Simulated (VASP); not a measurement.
Here is the system:

```
PbS
1.0
    0.00000     2.94998     2.94998
    2.94998     0.00000     2.94998
    2.94998     2.94998     0.00000
Pb S
1 1
Direct
  0.00000   0.00000   0.00000
  0.48305   0.51695   0.51695
```

All values below come from PBEsol GGA, VASP's PBE PAW potentials (set 64) (plane waves; VASP). Run with 480 eV cut-off, 8×8×8 Γ-centred mesh, Gaussian smearing of 0.050 eV, potentials Pb_d S.

Task: Which forces act on the atoms, in eV/Å?

Result: 
```csv
atom,Fx,Fy,Fz
Pb1,0.061,0.000,0.000
S2,-0.061,0.000,0.000
```

Task: Give the stress tensor in GPa (positive for a compressed cell).

Result: 
```
0.47  0.00  0.00
0.00  0.03  0.00
0.00  0.00  0.03
```
The pressure is its mean diagonal, 0.18 GPa.

The compound is PbS in the rock salt structure. This cell was strained or had an atom moved on purpose.
